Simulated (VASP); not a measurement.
# Cr2B (Fm-3m) in VASP: settings compared

Cr2B is run at these levels: r2SCAN, r2SCAN+U; tasks: single point.

Program: VASP 6.6.1. These are calculated values, not measurements. Logs are shortened: lines on timing, memory, paths and dates and some standing lists are left out, and cuts for length are marked.

## (1) The cell of the first run

It takes space group Fm-3m (No. 225, cubic). The conventional cell has a = 5.136 Å, b = 5.136 Å, c = 5.136 Å, α = 90.00°, β = 90.00°, γ = 90.00°. Within 2.9 Å of Cr (site symmetry -43m) lie 4 B at 2.22 Å and 6 Cr at 2.57 Å. Within 2.9 Å of B (site symmetry m-3m) lie 8 Cr at 2.22 Å.

## (2) Single point, r2SCAN

POSCAR

```
Cr2B
1.0
    0.0000000000      2.5680480000      2.5680480000
    2.5680480000      0.0000000000      2.5680480000
    2.5680480000      2.5680480000      0.0000000000
Cr B
2 1
Direct
    0.2500000000      0.2500000000      0.2500000000
    0.7500000000      0.7500000000      0.7500000000
    0.0000000000      0.0000000000      0.0000000000
```

INCAR.step1

```
  PREC = Accurate
  ENCUT = 550
  ISMEAR = -1
  SIGMA = 0.1
  LREAL = False
  LASPH = True
  NELM = 120
  NBANDS = 20
  GGA = PE
  ALGO = Normal
  EDIFF = 1E-5
  LWAVE = True
  LCHARG = False
  GGA_COMPAT = False
```

INCAR.step2

```
  PREC = Accurate
  ENCUT = 550
  EDIFF = 1E-6
  ISMEAR = -1
  SIGMA = 0.1
  LREAL = False
  LASPH = True
  NELM = 120
  ALGO = Normal
  ISIF = 2
  LWAVE = False
  LCHARG = False
  METAGGA = R2SCAN
  LMIXTAU = True
  NBANDS = 20
  ISTART = 1
  GGA_COMPAT = False
```

KPOINTS

```
regular mesh
0
Gamma
  6 6 6
```

Potentials or basis: VASP PAW PBE potentials, release 64 (Cr_pv, B).

Command:

```sh
$ cat potpaw_PBE.64/Cr_pv/POTCAR potpaw_PBE.64/B/POTCAR > POTCAR
$ cp INCAR.step1 INCAR
$ mpirun -np 1 vasp_std > vasp.out
$ cp INCAR.step2 INCAR
$ mpirun -np 1 vasp_std > vasp.out
```

OUTCAR:

```text
PREC = Accurate
   ENCUT = 550
   EDIFF = 1E-6
   ISMEAR = -1
   LREAL = False
   LASPH = True
   NELM = 120
   ISIF = 2
   METAGGA = R2SCAN
   ISTART = 1

 ion  position               nearest neighbor table
   1  0.250  0.250  0.250-   3 2.22   3 2.22   3 2.22   3 2.22   2 2.57   2 2.57   2 2.57   2 2.57
                             2 2.57   2 2.57
   2  0.750  0.750  0.750-   3 2.22   3 2.22   3 2.22   3 2.22   1 2.57   1 2.57   1 2.57   1 2.57
                             1 2.57   1 2.57
   3  0.000  0.000  0.000-   2 2.22   2 2.22   2 2.22   1 2.22   2 2.22   1 2.22   1 2.22   1 2.22

  LATTYP: Found a face centered cubic cell.
 ALAT       =     5.1360960000

  Lattice vectors:

 A1 = (   0.0000000000,   2.5680480000,   2.5680480000)
 A2 = (   2.5680480000,   0.0000000000,   2.5680480000)
 A3 = (   2.5680480000,   2.5680480000,   0.0000000000)

Analysis of symmetry for initial positions (statically):
=====================================================================
 Subroutine PRICEL returns:
 Original cell was already a primitive cell.

 Routine SETGRP: Setting up the symmetry group for a
 face centered cubic supercell.

 Subroutine GETGRP returns: Found 48 space group operations
 (whereof 48 operations were pure point group operations)
 out of a pool of 48 trial point group operations.

The static configuration has the point symmetry O_h .

Analysis of symmetry for dynamics (positions and initial velocities):
=====================================================================
 Subroutine PRICEL returns:
 Original cell was already a primitive cell.

 Routine SETGRP: Setting up the symmetry group for a
 face centered cubic supercell.

 Subroutine GETGRP returns: Found 48 space group operations
 (whereof 48 operations were pure point group operations)
 out of a pool of 48 trial point group operations.

The dynamic configuration has the point symmetry O_h .

 Subroutine INISYM returns: Found 48 space group operations
 (whereof 48 operations are pure point group operations),
 and found     1 'primitive' translations

----------------------------------------------------------------------------------------

                                     Primitive cell

  volume of cell :      33.8719

  direct lattice vectors                    reciprocal lattice vectors
     0.000000000  2.568048000  2.568048000    -0.194700411  0.194700411  0.194700411
     2.568048000  0.000000000  2.568048000     0.194700411 -0.194700411  0.194700411
     2.568048000  2.568048000  0.000000000     0.194700411  0.194700411 -0.194700411

  length of vectors
     3.631768310  3.631768310  3.631768310     0.337231003  0.337231003  0.337231003

  position of ions in fractional coordinates (direct lattice)
     0.250000000  0.250000000  0.250000000
     0.750000000  0.750000000  0.750000000
     0.000000000  0.000000000  0.000000000

  ion indices of the primitive-cell ions
   primitive index   ion index
                 1           1
                 2           2
                 3           3

----------------------------------------------------------------------------------------

 KPOINTS: regular mesh

Automatic generation of k-mesh.
 Grid dimensions read from file:
 generate k-points for:    6    6    6

 Generating k-lattice:

  Cartesian coordinates                     Fractional coordinates (reciprocal lattice)
    -0.032450068  0.032450068  0.032450068     0.166666667  0.000000000  0.000000000
     0.032450068 -0.032450068  0.032450068     0.000000000  0.166666667  0.000000000
     0.032450068  0.032450068 -0.032450068     0.000000000  0.000000000  0.166666667

  Length of vectors
     0.056205167  0.056205167  0.056205167

  Shift w.r.t. Gamma in fractional coordinates (k-lattice)
     0.000000000  0.000000000  0.000000000

 Subroutine IBZKPT returns following result:
 ===========================================

 Found     16 irreducible k-points:

 Following reciprocal coordinates:
            Coordinates               Weight
  0.000000  0.000000  0.000000      1.000000
  0.166667  0.000000  0.000000      8.000000
  0.333333  0.000000  0.000000      8.000000
  0.500000  0.000000  0.000000      4.000000
  0.166667  0.166667  0.000000      6.000000
  0.333333  0.166667  0.000000     24.000000
[... 8 lines left out ...]
 -0.333333  0.333333  0.166667     24.000000
 -0.333333  0.500000  0.166667     12.000000
   k-points           NKPTS =     16   k-points in BZ     NKDIM =     16   number of bands    NBANDS=     20
   number of dos      NEDOS =    301   number of ions     NIONS =      3
   total plane-waves  NPLWV =  21952
   dimension x,y,z NGX =    28 NGY =   28 NGZ =   28
   dimension x,y,z NGXF=    56 NGYF=   56 NGZF=   56
   ions per type =               2   1
   NGX,Y,Z   is equivalent  to a cutoff of  12.82, 12.82, 12.82 a.u.
   NGXF,Y,Z  is equivalent  to a cutoff of  25.63, 25.63, 25.63 a.u.
 SYSTEM =  unknown system
   PREC   = accura    normal or accurate (medium, high low for compatibility)
   ISTART =      1    job   : 0-new  1-cont  2-samecut
   ICHARG =      0    charge: 1-file 2-atom 10-const
   ISPIN  =      1    spin polarized calculation?
   LNONCOLLINEAR =      F non collinear calculations
   LSORBIT =      F    spin-orbit coupling
   LASPH  =      T    aspherical Exc in radial PAW
   ENCUT  =  550.0 eV  40.42 Ry    6.36 a.u.   6.94  6.94  6.94*2*pi/ulx,y,z
   NELM   =    120;   NELMIN=  2; NELMDL=  0     # of ELM steps
   EDIFF  = 0.1E-05   stopping-criterion for ELM
   LREAL  =      F    real-space projection
   EDIFFG = 0.1E-04   stopping-criterion for IOM
   NSW    =      0    number of steps for IOM
   IBRION =     -1    ionic relax: 0-MD 1-quasi-New 2-CG
   NFREE  =      0    steps in history (QN), initial steepest desc. (CG)
   ISIF   =      2    stress and relaxation
   ISYM   =      2    0-nonsym 1-usesym 2-fastsym
   POTIM  = 0.5000    time-step for ionic-motion
   TEBEG  =    0.0;   TEEND  =   0.0 temperature during run
   PSTRESS=    0.0 pullay stress
   NELECT =      27.0000    total number of electrons
   NUPDOWN=      -1.0000    fix difference up-down
   EMIN   =  10.00;   EMAX   =-10.00  energy-range for DOS
   EFERMI =   0.00;   METHOD = LEGACY
   ISMEAR =    -1;   SIGMA  =   0.10  broadening in eV -4-tet -1-fermi 0-gaus
   EFERMI_NEDOS =   21; number of points for ismear=-14 and -15
   IALGO  =     38    algorithm
   IMIX   =      4    mixing-type and parameters
     AMIX     =   0.40;   BMIX     =  1.00
     AMIX_MAG =   1.60;   BMIX_MAG =  1.00
  volume/ion in A,a.u.               =      11.29        76.19
  Fermi-wavevector in a.u.,A,eV,Ry     =   1.517923  2.868458 31.349033  2.304089
  Thomas-Fermi vector in A             =   2.627113
   LORBIT       =      0    0 simple, 1 ext, 2 COOP (PROOUT), +10 PAW based schemes
   METAGGA = R2SCAN    functional components
   LHFCALC =     F    Hartree Fock is set to
   AEXX    =    0.0000 exact exchange contribution
   IVDW    =     0    specifies the selected vdW correction
   LEPSILON=     F    determine dielectric tensor
   LRPA    =     F    only Hartree local field effects (RPA)
 non-spin polarized calculation
  energy-cutoff  :      550.00
  volume of cell :       33.87
 maximum number of plane-waves:      1018
   NGX = 13   NGY = 13   NGZ = 13

 number of electron      26.9999989 magnetization

 Free energy of the ion-electron system (eV)
  ---------------------------------------------------
  ext. energy  EPLUGINS =         0.00000000
  ---------------------------------------------------
  free energy    TOTEN  =       -36.45092433 eV

  energy without entropy =      -36.34266354  energy(sigma->0) =      -36.39679393

 E-fermi :   8.6046     XC(G=0): -13.5721

 val. band max:        8.5065858868   @ k =   0.5000   0.0000   0.0000
 cond. band min:       8.6616947409   @ k =   0.5000   0.3333   0.0000
 fundamental gap:      0.1551088541
 Fermi energy:         8.6046123984

 k-point     1 :       0.0000    0.0000    0.0000
  band No.  band energies     occupation
      1     -36.4423      2.00000
      2     -36.4423      2.00000
      3     -36.4423      2.00000
      4     -36.0922      2.00000
      5     -36.0922      2.00000
      6     -36.0922      2.00000
[... 12 lines left out ...]
     19      11.7521      0.00000
     20      14.5109      0.00000

 k-point     2 :       0.1667    0.0000    0.0000
  band No.  band energies     occupation
      1     -36.4254      2.00000
      2     -36.4205      2.00000
      3     -36.4205      2.00000
      4     -36.1226      2.00000
      5     -36.1173      2.00000
      6     -36.1173      2.00000
[... 12 lines left out ...]
     19      11.7365      0.00000
     20      13.4111      0.00000

 k-point     3 :       0.3333    0.0000    0.0000
  band No.  band energies     occupation
      1     -36.3746      2.00000
      2     -36.3598      2.00000
      3     -36.3598      2.00000
      4     -36.2002      2.00000
      5     -36.1847      2.00000
      6     -36.1846      2.00000
[... 12 lines left out ...]
     19      11.7415      0.00000
     20      11.7900      0.00000

 k-point     4 :       0.5000    0.0000    0.0000
  band No.  band energies     occupation
      1     -36.2995      2.00000
      2     -36.2888      2.00000
      3     -36.2769      2.00000
      4     -36.2769      2.00000
      5     -36.2708      2.00000
      6     -36.2708      2.00000
[... 12 lines left out ...]
     19      11.7489      0.00000
     20      11.7538      0.00000

 k-point     5 :       0.1667    0.1667    0.0000
  band No.  band energies     occupation
      1     -36.4580      2.00000
      2     -36.4580      2.00000
      3     -36.3358      2.00000
      4     -36.2141      2.00000
      5     -36.0815      2.00000
      6     -36.0815      2.00000
[... 12 lines left out ...]
     19      11.7338      0.00000
     20      13.8102      0.00000

 k-point     6 :       0.3333    0.1667    0.0000
  band No.  band energies     occupation
      1     -36.4505      2.00000
      2     -36.4470      2.00000
      3     -36.3272      2.00000
      4     -36.2352      2.00000
      5     -36.1016      2.00000
      6     -36.0982      2.00000
[... 12 lines left out ...]
     19      11.7306      0.00000
     20      11.8663      0.00000

 k-point     7 :       0.5000    0.1667    0.0000
  band No.  band energies     occupation
      1     -36.4242      2.00000
      2     -36.3982      2.00000
      3     -36.3885      2.00000
      4     -36.1710      2.00000
      5     -36.1608      2.00000
      6     -36.1423      2.00000
[... 12 lines left out ...]
     19      11.7335      0.00000
     20      11.7483      0.00000
[... 93 lines left out ...]
 k-point    12 :      -0.3333    0.3333    0.0000
  band No.  band energies     occupation
      1     -36.5383      2.00000
      2     -36.4130      2.00000
      3     -36.4028      2.00000
      4     -36.1589      2.00000
      5     -36.1489      2.00000
      6     -36.0299      2.00000
[... 12 lines left out ...]
     19      11.6079      0.00000
     20      11.7347      0.00000

 k-point    13 :       0.5000    0.5000    0.0000
  band No.  band energies     occupation
      1     -36.5708      2.00000
      2     -36.5047      2.00000
      3     -36.5047      2.00000
      4     -36.0495      2.00000
      5     -36.0495      2.00000
      6     -36.0099      2.00000
[... 12 lines left out ...]
     19      10.8284      0.00000
     20      11.5431      0.00000

 k-point    14 :       0.5000    0.3333    0.1667
  band No.  band energies     occupation
      1     -36.5057      2.00000
      2     -36.4382      2.00000
      3     -36.3787      2.00000
      4     -36.1773      2.00000
      5     -36.1310      2.00000
      6     -36.0501      2.00000
[... 12 lines left out ...]
     19      11.6457      0.00000
     20      11.7164      0.00000

 k-point    15 :      -0.3333    0.3333    0.1667
  band No.  band energies     occupation
      1     -36.5067      2.00000
      2     -36.4996      2.00000
      3     -36.2800      2.00000
      4     -36.2798      2.00000
      5     -36.0646      2.00000
      6     -36.0612      2.00000
[... 12 lines left out ...]
     19      11.6867      0.00000
     20      11.6947      0.00000

 k-point    16 :      -0.3333    0.5000    0.1667
  band No.  band energies     occupation
      1     -36.5547      2.00000
      2     -36.5210      2.00000
      3     -36.3928      2.00000
      4     -36.1652      2.00000
      5     -36.0397      2.00000
      6     -36.0197      2.00000
[... 12 lines left out ...]
     19      11.4181      0.00000
     20      11.5478      0.00000

------------------------ aborting loop because EDIFF is reached ----------------------------------------

  FORCE on cell =-STRESS in cart. coord.  units (eV):
  Direction    XX          YY          ZZ          XY          YZ          ZX
  --------------------------------------------------------------------------------------
  -------------------------------------------------------------------------------------
  Total       -4.0184367     -4.0184367     -4.0184367      0.0000000     -0.0000000      0.0000000
  in kB     -190.0764492   -190.0764492   -190.0764492      0.0000000     -0.0000000      0.0000000
  external PRESSURE =    -190.0764492 kB  Pullay stress =       0.0000000 kB

 VOLUME and BASIS-vectors are now :
 -----------------------------------------------------------------------------
  energy-cutoff  :      550.00
  volume of cell :       33.87
      direct lattice vectors                 reciprocal lattice vectors
     0.000000000  2.568048000  2.568048000    -0.194700411  0.194700411  0.194700411
     2.568048000  0.000000000  2.568048000     0.194700411 -0.194700411  0.194700411
     2.568048000  2.568048000  0.000000000     0.194700411  0.194700411 -0.194700411

 POSITION                                       TOTAL-FORCE (eV/Angst)
 -----------------------------------------------------------------------------------
      1.28402      1.28402      1.28402         0.000000      0.000000      0.000000
      3.85207      3.85207      3.85207        -0.000000     -0.000000     -0.000000
      0.00000      0.00000      0.00000         0.000000     -0.000000      0.000000
 -----------------------------------------------------------------------------------
    total drift:                                0.000000      0.000000      0.000000

  FREE ENERGIE OF THE ION-ELECTRON SYSTEM (eV)
  ---------------------------------------------------
  free  energy   TOTEN  =       -36.4509243322 eV

  energy  without entropy=      -36.3426635362  energy(sigma->0) =      -36.39679393
```

Wall time 63 s (1 thread of AMD EPYC 7R43 (Zen 3), shared host); peak memory 0.13 GiB.

What came out:

```yaml
Free_energy: -36.4509 eV
Pressure: -19.0 GPa
Band_gap_on_the_k_mesh: zero (an odd number of electrons rules out a gap without spin polarisation)
```

Levels at points of the mesh, in eV from the Fermi level:
```tsv
k point	band 10	band 11	band 12	band 13	band 14	band 15	band 16	band 17
(0.00, 0.00, 0.00)	-4.31	-3.01	-3.01	1.48	1.48	1.48	2.30	2.30
(0.50, 0.00, 0.00)	-3.21	-1.25	-1.25	-0.28	-0.28	-0.14	-0.10	-0.10
(0.50, 0.50, 0.00)	-2.32	-2.10	-1.88	-1.88	0.30	0.30	1.16	1.16
```

Caveat: the cell stands under tension; the PAW data sets were made with another functional, which shifts forces and pressure a little; the run has no spin polarisation.

## (3) Single point, r2SCAN

POSCAR is that of step 2.

INCAR.step1

```
SYSTEM = Cr2B
PREC = Accurate ; ENCUT = 550
ISMEAR = -1 ; SIGMA = 0.1
LREAL = .FALSE. ; LASPH = .TRUE.
NELM = 120 ; NBANDS = 20
GGA = PE ; ALGO = Normal
EDIFF = 1E-5 ; LWAVE = .TRUE.
LCHARG = .FALSE. ; GGA_COMPAT = .FALSE.
```

INCAR.step2

```
SYSTEM = Cr2B
PREC = Accurate ; ENCUT = 550
EDIFF = 1E-6 ; ISMEAR = -1
SIGMA = 0.1 ; LREAL = .FALSE.
LASPH = .TRUE. ; NELM = 120
ALGO = Normal ; ISIF = 2
LWAVE = .FALSE. ; LCHARG = .FALSE.
METAGGA = R2SCAN ; LMIXTAU = .TRUE.
NBANDS = 20 ; ISTART = 1
GGA_COMPAT = .FALSE.
```

KPOINTS

```
regular mesh
0
G
  6 6 6
  0 0 0
```

Potentials or basis: VASP PAW PBE potentials, release 64 (Cr_pv, B).

Command:

```sh
$ cat potpaw_PBE.64/Cr_pv/POTCAR potpaw_PBE.64/B/POTCAR > POTCAR
$ cp INCAR.step1 INCAR
$ mpirun -np 1 vasp_std > vasp.out
$ cp INCAR.step2 INCAR
$ mpirun -np 1 vasp_std > vasp.out
```

It took 60 s on 1 thread of AMD EPYC 7R43 (Zen 3), shared host; peak memory 0.13 GiB.

It converged, with:

```
Free energy            : -36.4509 eV
Pressure               : -19.0 GPa
Band gap on the k mesh : zero (an odd number of electrons rules out a gap without spin polarisation)
```

Levels at points of the mesh, in eV from the Fermi level:
| k point | band 9 | band 10 | band 11 | band 12 | band 13 | band 14 | band 15 | band 16 | band 17 | band 18 |
| --- | --- | --- | --- | --- | --- | --- | --- | --- | --- | --- |
| (0.00, 0.00, 0.00) | -4.31 | -4.31 | -3.01 | -3.01 | 1.48 | 1.48 | 1.48 | 2.30 | 2.30 | 3.13 |
| (0.50, 0.00, 0.00) | -3.21 | -3.21 | -1.25 | -1.25 | -0.28 | -0.28 | -0.14 | -0.10 | -0.10 | 0.84 |
| (0.50, 0.50, 0.00) | -2.69 | -2.32 | -2.10 | -1.88 | -1.88 | 0.30 | 0.30 | 1.16 | 1.16 | 1.65 |

Caveat: the cell stands under tension; the PAW data sets were made with another functional, which shifts forces and pressure a little; the run has no spin polarisation. Spin polarisation is off, so any magnetic state and its effect on volume and gap are missing.

## (4) Single point, r2SCAN+U

POSCAR is that of step 3.

INCAR.step1

```
SYSTEM = Cr2B
PREC = Accurate
ENCUT = 550
ISMEAR = -1
SIGMA = 0.1
LREAL = .False.
LASPH = .True.
NELM = 200
LMAXMIX = 4
LDAU = .True.
LDAUTYPE = 2
LDAUL = 2 -1
LDAUU = 5 0
LDAUJ = 0 0
NBANDS = 20
GGA = PE
ALGO = Normal
EDIFF = 1E-5
LWAVE = .True.
LCHARG = .False.
GGA_COMPAT = .False.
```

INCAR.step2

```
SYSTEM = Cr2B
PREC = Accurate
ENCUT = 550
EDIFF = 1E-6
ISMEAR = -1
SIGMA = 0.1
LREAL = .False.
LASPH = .True.
NELM = 200
ALGO = Normal
ISIF = 2
LWAVE = .False.
LCHARG = .False.
LMAXMIX = 4
LDAU = .True.
LDAUTYPE = 2
LDAUL = 2 -1
LDAUU = 5 0
LDAUJ = 0 0
LDAUPRINT = 1
METAGGA = R2SCAN
LMIXTAU = .True.
NBANDS = 20
ISTART = 1
GGA_COMPAT = .False.
```

KPOINTS

```
Automatic mesh
0
Gamma
  6 6 6
  0 0 0
```

Command:

```sh
$ cat potpaw_PBE.64/Cr_pv/POTCAR potpaw_PBE.64/B/POTCAR > POTCAR
$ cp INCAR.step1 INCAR
$ mpirun -np 1 vasp_std > vasp.out
$ cp INCAR.step2 INCAR
$ mpirun -np 1 vasp_std > vasp.out
```

Wall time 76 s (1 thread of AMD EPYC 7R43 (Zen 3), shared host); peak memory 0.13 GiB.

It converged, with:

```
Free energy            : -25.6991 eV
Pressure               : -4.4 GPa
Band gap on the k mesh : zero (an odd number of electrons rules out a gap without spin polarisation)
```

Levels at points of the mesh, in eV from the Fermi level:
| k point | band 10 | band 11 | band 12 | band 13 | band 14 | band 15 | band 16 | band 17 |
| --- | --- | --- | --- | --- | --- | --- | --- | --- |
| (0.00, 0.00, 0.00) | -3.85 | -3.85 | -3.85 | 0.68 | 0.68 | 2.41 | 2.41 | 2.41 |
| (0.50, 0.00, 0.00) | -3.62 | -2.55 | -2.55 | -0.83 | -0.83 | 0.54 | 0.54 | 0.54 |
| (0.50, 0.50, 0.00) | -3.49 | -2.64 | -1.83 | -1.83 | 0.61 | 1.19 | 1.19 | 1.60 |

Eigenvalues of the final occupation matrices:
```tsv
site	spin	trace	eigenvalues
site 1 d	1	2.07	0.23 0.23 0.23 0.69 0.69
site 1 d	2	2.07	0.23 0.23 0.23 0.69 0.69
site 2 d	1	2.07	0.23 0.23 0.23 0.69 0.69
site 2 d	2	2.07	0.23 0.23 0.23 0.69 0.69
```

Caveat: the cell stands under tension; the PAW data sets were made with another functional, which shifts forces and pressure a little; the run has no spin polarisation; U without spin polarisation on a metal has little footing; the U is typed as a test and isn't derived for this compound. Spin polarisation is off, so any magnetic state and its effect on volume and gap are missing.
